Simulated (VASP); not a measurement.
# Bi in VASP: a series of runs, part 2 of 2

VASP 6.6.1. The steps go on from the part before.

## Step 5: Single point, PBEsol

INCAR reads:

```
SYSTEM = Bi
PREC     = Accurate       ! precision mode
ENCUT    = 520            ! plane-wave cutoff, eV
EDIFF    = 1E-6           ! SCF threshold, eV
ISMEAR   = -1             ! smearing method
SIGMA    = 0.05           ! smearing width, eV
LREAL    = .False.        ! projectors in reciprocal space
LASPH    = .True.         ! aspherical terms in the spheres
NELM     = 60             ! most SCF steps
ALGO     = Normal         ! electronic algorithm
ISIF     = 2              ! what is computed and relaxed
LWAVE    = .False.        ! write WAVECAR
LCHARG   = .False.        ! write CHGCAR
LDIPOL   = .True.       
IDIPOL   = 3            
DIPOL    = 0.5 0.5 0.294
GGA      = PS             ! functional
NBANDS   = 14             ! bands
```

KPOINTS reads:

```
Automatic mesh
0
Gamma
  9 9 1
  0 0 0
```

POSCAR reads:

```
Bi
1.0
    3.1293200000      0.0000000000      0.0000000000
    0.0000000000      3.1293200000      0.0000000000
    0.0000000000      0.0000000000     23.8000000000
Bi
1
Direct
    0.5000000000      0.5000000000      0.2941200000
```

Potentials or basis: VASP PAW PBE potentials, release 64 (Bi_d).

Command:

```bash
cat potpaw_PBE.64/Bi_d/POTCAR > POTCAR
mpirun -np 1 vasp_std > vasp.out
```

OUTCAR:

```text
SYSTEM = Bi
   PREC = Accurate
   ENCUT = 520
   EDIFF = 1E-6
   ISMEAR = -1
   LREAL = .False.
   LASPH = .True.
   NELM = 60
   ISIF = 2
   GGA = PS

 ion  position               nearest neighbor table
   1  0.500  0.500  0.294-

  LATTYP: Found a simple tetragonal cell.
 ALAT       =     3.1293200000
 C/A-ratio  =     7.6054861759

  Lattice vectors:

 A1 = (   3.1293200000,   0.0000000000,   0.0000000000)
 A2 = (   0.0000000000,   3.1293200000,   0.0000000000)
 A3 = (   0.0000000000,   0.0000000000,  23.8000000000)

Analysis of symmetry for initial positions (statically):
=====================================================================
 Subroutine PRICEL returns:
 Original cell was already a primitive cell.

 Routine SETGRP: Setting up the symmetry group for a
 simple tetragonal supercell.

 Subroutine GETGRP returns: Found 16 space group operations
 (whereof  8 operations were pure point group operations)
 out of a pool of 16 trial point group operations.

The static configuration has the point symmetry C_4v.
[... 170 lines left out ...]
      7      -5.4557      2.00000
      8       0.3101      0.00000
      9       1.4303      0.00000
     10       1.6821      0.00000
     11       1.8195      0.00000
     12       1.8195      0.00000
     13       2.3795      0.00000
     14       2.5811      0.00000
[... 224 lines left out ...]
      1     -25.8054      2.00000
      2     -25.6863      2.00000
      3     -25.6858      2.00000
      4     -25.5347      2.00000
      5     -25.3949      2.00000
      6     -11.1581      2.00000
      7      -5.1915      2.00000
      8      -5.1270      2.00000
      9      -0.9167      0.00000
     10       1.3118      0.00000
     11       4.1727      0.00000
     12       4.8437      0.00000
     13       6.2383      0.00000
     14       6.2892      0.00000

------------------------ aborting loop because EDIFF is reached ----------------------------------------

 vacuum level on the upper side and lower side of the slab       (xc-potential included)        -0.007        -0.007

  FORCE on cell =-STRESS in cart. coord.  units (eV):
  Direction    XX          YY          ZZ          XY          YZ          ZX
  --------------------------------------------------------------------------------------
  -------------------------------------------------------------------------------------
  Total       -0.5681240     -0.5681240     -0.0178047      0.0000000      0.0000000      0.0000000
  in kB       -3.9055012     -3.9055012     -0.1223962      0.0000000      0.0000000      0.0000000
  external PRESSURE =      -2.6444662 kB  Pullay stress =       0.0000000 kB

 VOLUME and BASIS-vectors are now :
 -----------------------------------------------------------------------------
  energy-cutoff  :      520.00
  volume of cell :      233.06
      direct lattice vectors                 reciprocal lattice vectors
     3.129320000  0.000000000  0.000000000     0.319558243  0.000000000  0.000000000
     0.000000000  3.129320000  0.000000000     0.000000000  0.319558243  0.000000000
     0.000000000  0.000000000 23.800000000     0.000000000  0.000000000  0.042016807

 POSITION                                       TOTAL-FORCE (eV/Angst)
 -----------------------------------------------------------------------------------
      1.56466      1.56466      7.00006         0.000000      0.000000     -0.000000
 -----------------------------------------------------------------------------------
    total drift:                                0.000000     -0.000000      0.000149

  FREE ENERGIE OF THE ION-ELECTRON SYSTEM (eV)
  ---------------------------------------------------
  free  energy   TOTEN  =        -3.6290443236 eV

  energy  without entropy=       -3.6164590600  energy(sigma->0) =       -3.62275169

 vacuum level on the upper side and lower side of the slab         1.630         1.630
```

OSZICAR:

```text
N       E                     dE             d eps       ncg     rms          rms(c)
DAV:   1     0.846799949847E+02    0.84680E+02   -0.67042E+03   532   0.739E+02
DAV:   2     0.254504733188E+01   -0.82135E+02   -0.79003E+02   494   0.204E+02
DAV:   3    -0.343223633116E+01   -0.59773E+01   -0.59373E+01   522   0.654E+01
DAV:   4    -0.363735181939E+01   -0.20512E+00   -0.20491E+00   604   0.122E+01
DAV:   5    -0.364118384193E+01   -0.38320E-02   -0.38318E-02   612   0.123E+00    0.614E-01
DAV:   6    -0.363166501015E+01    0.95188E-02   -0.10990E-02   480   0.122E+00    0.328E-01
DAV:   7    -0.362906669352E+01    0.25983E-02   -0.72367E-03   572   0.882E-01    0.999E-02
DAV:   8    -0.362895721509E+01    0.10948E-03   -0.73817E-04   482   0.293E-01    0.177E-02
DAV:   9    -0.362891722494E+01    0.39990E-04   -0.39151E-05   602   0.451E-02    0.104E-02
DAV:  10    -0.362886373281E+01    0.53492E-04   -0.24517E-05   474   0.385E-02    0.589E-03
DAV:  11    -0.362888326195E+01   -0.19529E-04   -0.20274E-05   468   0.179E-02    0.347E-03
DAV:  12    -0.362893375399E+01   -0.50492E-04   -0.36782E-06   440   0.111E-02    0.228E-03
DAV:  13    -0.362899896266E+01   -0.65209E-04   -0.43038E-06   434   0.102E-02    0.126E-03
DAV:  14    -0.362902668554E+01   -0.27723E-04   -0.84676E-07   426   0.480E-03    0.844E-04
DAV:  15    -0.362903552731E+01   -0.88418E-05   -0.34782E-07   390   0.410E-03    0.359E-04
DAV:  16    -0.362904355561E+01   -0.80283E-05   -0.26780E-07   444   0.170E-03    0.124E-04
DAV:  17    -0.362904432359E+01   -0.76798E-06   -0.96576E-09   382   0.576E-04
   1 F= -.36290443E+01 E0= -.36227517E+01  d E =-.125853E-01
```

stdout:

```text
POSCAR found type information on POSCAR Bi
 POSCAR found :  1 types and       1 ions
 scaLAPACK will be used
 -----------------------------------------------------------------------------
|                                                                             |
|                                                                             |
|     You enforced a specific xc type in the INCAR file but a different       |
|     I HOPE YOU KNOW WHAT YOU ARE DOING!                                     |
|                                                                             |
 -----------------------------------------------------------------------------

 LDA part: xc-table for (Slater+PW92), standard interpolation
 POSCAR, INCAR and KPOINTS ok, starting setup
 FFT: planning ... GRIDC
 FFT: planning ... GRID_SOFT
 FFT: planning ... GRID
 WAVECAR not read
 entering main loop
```

Run time: 32 s. Hardware: 1 thread of Intel Xeon 6975P-C, shared host; peak memory 0.31 GiB.

What came out:

| Item | Value |
| --- | --- |
| Free energy | -3.6290 eV |
| Band gap on the k mesh | zero (an odd number of electrons rules out a gap without spin polarisation) |

Levels at points of the mesh, in eV from the Fermi level:
```
           k point  band 4  band 5  band 6  band 7  band 8  band 9  band 10  band 11
(0.00, 0.00, 0.00)  -22.51  -22.48  -12.49   -2.39    3.37    4.49     4.75     4.88
```

Caveat: the PAW data sets were made with another functional, which shifts forces and pressure a little; spin-orbit coupling is left out, which moves the levels of the heavy elements.

## Step 6: Summary

| level | potentials or basis | dipole correction | gap on the mesh (eV) |
| --- | --- | --- | --- |
| PBE | VASP PAW PBE potentials, release 64 (Bi_d) | no | none |
| PBE | VASP PAW PBE potentials, release 64 (Bi_d) | yes | none |
| LDA | VASP PAW LDA potentials, release 64 (Bi_d) | yes | none |
| PBEsol | VASP PAW PBE potentials, release 64 (Bi_d) | yes | none |

Alike in all rows: task single point; no spin polarisation; cell as given; k mesh 9 × 9 × 1; cutoff (eV) 520; smearing fermi-dirac 0.05 eV.

Caveats: spin-orbit coupling is left out, which moves the levels of the heavy elements; the PAW data sets were made with another functional, which shifts forces and pressure a little (at least some runs).

Total energies depend on the potentials used, so only differences within one code and one set of settings carry meaning.
